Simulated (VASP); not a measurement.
```
BN
1.0
    0.00000     1.77646     1.81272
    1.77646     0.00000     1.81272
    1.77646     1.77646     0.00000
B N
1 1
Cartesian
  0.00000   0.00000   0.00000
  0.88823   0.88823   0.90636
```

The numbers are results of PBE GGA, VASP's PBE PAW potentials (set 64) (plane waves; VASP), not measurements. Settings: 600 eV cut-off, 12×12×12 Γ-centred mesh, Gaussian smearing of 0.050 eV, potentials B N.

Question: Give the stress tensor in GPa (positive for a compressed cell).

Answer: 
```
20.36   0.00   0.00
 0.00  20.36   0.00
 0.00   0.00   7.18
```
The pressure is its mean diagonal, 15.97 GPa.

The compound is BN in the zinc blende structure. This cell was strained or had an atom moved on purpose.
